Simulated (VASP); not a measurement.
```xyz
4
Lattice="4.5177 2.4600 2.4600 2.4600 4.5177 2.4600 2.4600 2.4600 4.5177" Properties=species:S:1:pos:R:3 pbc="T T T"
Fe     0.0000     0.0000     0.0000
Fe     4.7189     4.7189     4.7189
O      2.3594     2.3594     2.3594
O      7.0783     7.0783     7.0783
```
Starting moments (μB, in the order of the record's atoms Fe Fe O O): 3.4 -3.4 0.0 0.0.

Calculation: revPBE GGA, VASP's PBE PAW potentials (set 64) (plane waves; VASP). Numerical set-up: 520 eV cut-off, 14×14×14 Γ-centred mesh, tetrahedra with Blöchl corrections, potentials Fe O.

**Question.** Tabulate the total density of states (states/eV per cell) against energy (eV; zero at the valence-band maximum or, without a gap, the Fermi level).

**Answer.** 
(E (eV), DOS (states/eV)): (-9.92, 0.00); (-9.37, 0.00); (-8.82, 0.00); (-8.27, 0.16); (-7.72, 1.13); (-7.17, 4.37); (-6.62, 1.68); (-5.98, 4.16); (-5.43, 5.07); (-4.88, 1.96); (-4.33, 1.73); (-3.78, 0.74); (-3.23, 4.20); (-2.68, 8.80); (-2.13, 0.61); (-1.58, 12.6); (-1.03, 0.00); (-0.48, 2.36); (0.16, 3.19); (0.71, 3.45); (1.26, 1.38); (1.81, 6.55); (2.36, 0.01); (2.91, 0.00); (3.46, 0.00)
Within 2 eV below the Fermi level the largest weight inside VASP's projection spheres is Fe d, then O p.

The compound is FeO in the rock salt, AFM-II order structure. It was relaxed first.
